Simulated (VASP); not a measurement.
Calculation: LDA (Ceperley-Alder, Perdew-Zunger), VASP's LDA PAW potentials (set 64) (plane waves; VASP).

A VASP calculation is set up with these files.

File POSCAR:
```
Si2N2O
5.2159180
  0.8504455139  -0.5260633144   0.0000000000
  0.8504455139   0.5260633144   0.0000000000
  0.0000000000   0.0000000000   0.9277534848
Si N O
4 4 2
Cart
  0.3012413939  -0.1583602770   0.6765644061
  1.3996496338   0.1583602770   0.2126876637
  1.3996496338  -0.1583602770   0.6765644061
  0.3012413939   0.1583602770   0.2126876637
  0.3731053405  -0.1299506268   0.3569457286
  1.3277856873   0.1299506268   0.8208224710
  1.3277856873  -0.1299506268   0.3569457286
  0.3731053405   0.1299506268   0.8208224710
  0.8504455139   0.3066336808   0.7229849527
  0.8504455139  -0.3066336808   0.2591082103
```

### INCAR
```
# general
SYSTEM  =  Si2N2O
PREC    =  Accurate
ENCUT   =  520   # plane-wave cut-off (eV)
LREAL   =  .FALSE.   # projection in real space or not
LASPH   =  .TRUE.   # aspherical one-centre terms

# electronic loop
EDIFF   =  1E-7   # SCF stop (eV)
NELM    =  100
ALGO    =  Normal   # blocked Davidson

# smearing
ISMEAR  =  -5

# ions
ISIF    =  2   # forces and stress, cell fixed

# output
LWAVE   =  .FALSE.
LCHARG  =  .TRUE.
LORBIT  =  11   # lm-projected
NEDOS   =  601

# other
LEFG    =  .TRUE.
```

**KPOINTS**
```
Automatic mesh
0
Gamma
6 6 5
0 0 0
```

POTCAR, in this order: Si N O (LDA.64 set). Program: vasp_std.

Output of the run:

OSZICAR:
```
       N       E                     dE             d eps       ncg     rms          rms(c)
DAV:   1     0.256313757732E+03    0.25631E+03   -0.24447E+04  2340   0.147E+03
DAV:   2    -0.836356720311E+02   -0.33995E+03   -0.33026E+03  3130   0.306E+02
DAV:   3    -0.101945999994E+03   -0.18310E+02   -0.18243E+02  2808   0.804E+01
DAV:   4    -0.102235156774E+03   -0.28916E+00   -0.28861E+00  2944   0.106E+01
DAV:   5    -0.102240739196E+03   -0.55824E-02   -0.55807E-02  2706   0.146E+00    0.263E+01
DAV:   6    -0.898170968320E+02    0.12424E+02   -0.52128E+01  2688   0.359E+01    0.124E+01
DAV:   7    -0.895712544602E+02    0.24584E+00   -0.17809E+00  3104   0.660E+00    0.516E+00
DAV:   8    -0.894526633312E+02    0.11859E+00   -0.10549E-01  2754   0.206E+00    0.177E+00
DAV:   9    -0.894352394579E+02    0.17424E-01   -0.24111E-02  2808   0.993E-01    0.274E-01
DAV:  10    -0.894355205868E+02   -0.28113E-03   -0.23687E-03  2998   0.334E-01    0.149E-01
DAV:  11    -0.894356359293E+02   -0.11534E-03   -0.26180E-04  2808   0.105E-01    0.480E-02
DAV:  12    -0.894356320312E+02    0.38981E-05   -0.12372E-04  2796   0.747E-02    0.129E-02
DAV:  13    -0.894356330629E+02   -0.10317E-05   -0.19915E-05  2820   0.327E-02    0.607E-03
DAV:  14    -0.894356330287E+02    0.34236E-07   -0.30986E-06  2802   0.108E-02    0.406E-03
DAV:  15    -0.894356329174E+02    0.11131E-06   -0.11650E-06  2808   0.704E-03    0.200E-03
DAV:  16    -0.894356329257E+02   -0.83528E-08   -0.10692E-07  1842   0.216E-03
   1 F= -.89435633E+02 E0= -.89435633E+02  d E =0.000000E+00
```

OUTCAR:
```
------------------------ aborting loop because EDIFF is reached ----------------------------------------
  FORCE on cell =-STRESS in cart. coord.  units (eV):
  Direction    XX          YY          ZZ          XY          YZ          ZX
  --------------------------------------------------------------------------------------
  Total       -0.0016449      0.0574729      0.0174274      0.0000000      0.0000000      0.0000000
  in kB       -0.0223724      0.7816896      0.2370302      0.0000000      0.0000000      0.0000000
  external PRESSURE =       0.3321158 kB  Pullay stress =       0.0000000 kB
  volume of cell :      117.80
      direct lattice vectors                 reciprocal lattice vectors
     4.435854064 -2.743903111  0.000000000     0.112717865 -0.182222178  0.000000000
     4.435854064  2.743903111  0.000000000     0.112717865  0.182222178  0.000000000
     0.000000000  0.000000000  4.839086101     0.000000000  0.000000000  0.206650590
  FREE ENERGIE OF THE ION-ELECTRON SYSTEM (eV)
  ---------------------------------------------------
  free  energy   TOTEN  =       -89.4356329257 eV

  energy  without entropy=      -89.4356329257  energy(sigma->0) =      -89.43563293

 total charge

# of ion       s       p       d       tot
------------------------------------------
    1        0.678   1.010   0.000   1.688
    2        0.678   1.010   0.000   1.688
    3        0.678   1.010   0.000   1.688
    4        0.678   1.010   0.000   1.688
    5        1.209   2.728   0.000   3.937
    6        1.209   2.728   0.000   3.937
    7        1.209   2.728   0.000   3.937
    8        1.209   2.728   0.000   3.937
    9        1.542   3.673   0.000   5.215
   10        1.542   3.673   0.000   5.215
--------------------------------------------------
tot         10.631  22.298   0.000  32.928

 Electric field gradients after diagonalization (V/A^2)
 (convention: |V_zz| > |V_xx| > |V_yy|)
----------------------------------------------------------------------
 ion       V_xx      V_yy      V_zz     asymmetry (V_yy - V_xx)/ V_zz
----------------------------------------------------------------------
   1       8.074     0.558    -8.632       0.871
   2       8.074     0.558    -8.632       0.871
   3       8.074     0.558    -8.632       0.871
   4       8.074     0.558    -8.632       0.871
   5      21.838    19.484   -41.322       0.057
   6      21.838    19.484   -41.322       0.057
   7      21.838    19.484   -41.322       0.057
   8      21.838    19.484   -41.322       0.057
   9     -44.557   -37.471    82.028       0.086
  10     -44.557   -37.471    82.028       0.086
```
(Selected blocks of OUTCAR.)

The structure comes from a computed database's Si2N2O entry (Cmc2_1), a phase known from measurement. It was relaxed first.
